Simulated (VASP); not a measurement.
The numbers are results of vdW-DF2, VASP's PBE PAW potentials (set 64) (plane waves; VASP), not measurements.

VASP input:

File KPOINTS:
```
k-points along high-symmetry lines
15
Line-mode
Reciprocal
  0.000000   0.000000   0.000000 ! GAMMA
  0.000000   0.500000   0.000000 ! X

  0.000000   0.500000   0.000000 ! X
  0.500000   0.500000   0.000000 ! M

  0.500000   0.500000   0.000000 ! M
  0.000000   0.000000   0.000000 ! GAMMA

  0.000000   0.000000   0.000000 ! GAMMA
  0.500000   0.500000   0.500000 ! R

  0.500000   0.500000   0.500000 ! R
  0.000000   0.500000   0.000000 ! X

  0.500000   0.500000   0.500000 ! R
  0.500000   0.500000   0.000000 ! M
```

INCAR:
```
SYSTEM = TlBr
PREC = Accurate
ENCUT = 520
EDIFF = 1E-7
NELM = 100
ALGO = Normal
LREAL = .FALSE.
LASPH = .TRUE.
ISMEAR = 0
SIGMA = 0.05
GGA = ML
ZAB_VDW = -1.8867
LUSE_VDW = .TRUE.
AGGAC = 0.0
LMAXMIX = 4
LWAVE = .FALSE.
LCHARG = .FALSE.
LORBIT = 11
ICHARG = 11
```

File POSCAR:
```
TlBr
1
    4.1498586258     0.0000000000     0.0000000000
    0.0000000000     4.1498586258     0.0000000000
    0.0000000000     0.0000000000     4.1498586258
Tl Br
1 1
Direct
  0.0000000000   0.0000000000   0.0000000000
  0.5000000000   0.5000000000   0.5000000000
```

POTCAR, in this order: Tl_d Br (PBE.64 set). Program: vasp_std. Read from the step before: CHGCAR.

Q: What will the output report for the number of k-points along the path (NKPTS, repeated corners counted), largest plane-wave count, number of space-group operations, FFT grid (NGX, NGY, NGZ)?

A: 
| Item | Result |
|---|---|
| number of k-points along the path (NKPTS) | 90 |
| largest plane-wave count | 1956 |
| number of space-group operations | 48 |
| FFT grid (NGX, NGY, NGZ) | 32 × 32 × 32 |

The compound is TlBr in the CsCl type structure. It was relaxed first, which changed the volume by +13 %.
